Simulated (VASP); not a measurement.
A convergence study with VASP on EuS (rock salt): one setting is varied, all else stays as given below, so the limit is that of these other settings.

```xyz
2
Lattice="0.0000 2.9850 2.9850 2.9850 0.0000 2.9850 2.9850 2.9850 0.0000" Properties=species:S:1:pos:R:3 pbc="T T T"
Eu     0.0000     0.0000     0.0000
S      2.9850     2.9850     2.9850
```

All values below come from PBE GGA, VASP's PBE PAW potentials (set 64) (plane waves; VASP). The tightest run used: 550 eV cut-off, 13×13×13 Monkhorst-Pack mesh, Gaussian smearing of 0.050 eV, potentials Eu_2 S.

The 4f electrons are frozen in the core of the lanthanide potential, so 4f levels, which can set the real gap, and their magnetism are missing.

The reference is 13×13×13 mesh, which took about 30 core-seconds. The timings are rough (shared machines, no repeats); factors under 2 mean little.

Problem. Of the settings 1×1×1 mesh; 2×2×2 mesh; 3×3×3 mesh; 4×4×4 mesh; 5×5×5 mesh; 6×6×6 mesh; 7×7×7 mesh; 8×8×8 mesh; 9×9×9 mesh; 10×10×10 mesh; 11×11×11 mesh; 12×12×12 mesh; 13×13×13 mesh, which is the lowest that keeps the difference from the reference in the stress, largest component (GPa) within 0.2 from there on, and what does it cost?

Solution. 4×4×4 mesh; its cost over the reference is about 1/3.
| setting | difference in the stress, largest component (GPa) | cost over the reference |
|---|---|---|
| 1×1×1 mesh | 27.21 | about 1/3 |
| 2×2×2 mesh | 0.78 | about 1/3 |
| 3×3×3 mesh | 0.38 | about 1/3 |
| 4×4×4 mesh | 0.01 | about 1/3 |
| 5×5×5 mesh | 0.02 | about 1/3 |
| 6×6×6 mesh | 0.00 | within a factor of 2 |
| 7×7×7 mesh | 0.00 | within a factor of 2 |
| 8×8×8 mesh | 0.00 | within a factor of 2 |
| 9×9×9 mesh | 0.00 | within a factor of 2 |
| 10×10×10 mesh | 0.00 | within a factor of 2 |
| 11×11×11 mesh | 0.00 | within a factor of 2 |
| 12×12×12 mesh | 0.00 | within a factor of 2 |
| 13×13×13 mesh | 0.00 | reference |

Left out are rungs that failed or repeat a setting and relaxations that didn't move; long series are thinned to 24 rows.

The compound is EuS in the rock salt structure. The cell was not relaxed at this level.
